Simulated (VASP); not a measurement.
VASP runs on TePb (space group Fm-3m) share one base input (PBE GGA, plane waves, VASP's PBE PAW potentials (set 64)) and change the settings named in each case.

File KPOINTS:
```
Automatic mesh
0
Gamma
9 9 9
0 0 0
```

### INCAR
```
# general
SYSTEM =TePb
PREC   =Accurate
ENCUT  =300
LREAL  =.FALSE.
LASPH  =.TRUE.   # aspherical one-centre terms

# electronic loop
EDIFF  =1E-6   # SCF stop (eV)
NELM   =100
ALGO   =Normal   # blocked Davidson
LMAXMIX=4   # l cut-off of mixed one-centre charges

# smearing
ISMEAR =0   # Gaussian
SIGMA  =0.01   # width (eV)

# functional
GGA    =PE

# ions
ISIF   =2   # forces and stress, cell fixed

# output
LWAVE  =.FALSE.
LCHARG =.FALSE.
```

POSCAR:
```
TePb
4.6613620
  0.0000000000   0.7071068499   0.7071068499
  0.7071068499   0.0000000000   0.7071068499
  0.7071068499   0.7071068499   0.0000000000
Te Pb
1 1
Cart
  0.0000000000   0.0000000000   0.0000000000
  0.7071068499   0.7071068499   0.7071068499
```

POTCAR, in this order: Te Pb_d (PBE.64 set). Program: vasp_std.

```csv
change,E(σ→0) (eV/atom),pressure (GPa)
base run,-3.7604,-0.72
GGA = PS,-4.1099,-2.93
"GGA_COMPAT = .FALSE., LNONCOLLINEAR = .TRUE., LSORBIT = .TRUE., MAGMOM = 0.0 0.0 0.0 0.0 0.0 0.0, program vasp_ncl",-4.0249,-0.74
KPOINTS 2×2×2 Γ-centred mesh,-3.0108,5.37
```
 Energies of different potentials or functionals have different zeros.  Unless said otherwise, spin-orbit coupling is left out, though it shifts the bands of the heavy elements here. At 300 eV the pressure can carry a Pulay error.

Left out are runs that ran out of time, are held back, or changed the cell or the kind of run, fixed moments of cells without a moment, rows past the twelfth, gaps on odd meshes, pressures of charged cells and columns that move by less than the noise.

The structure comes from a computed database's TePb entry; how it stands against other phases isn't given here. The cell was not relaxed at this level, its lattice was scaled by up to 2.5 %.
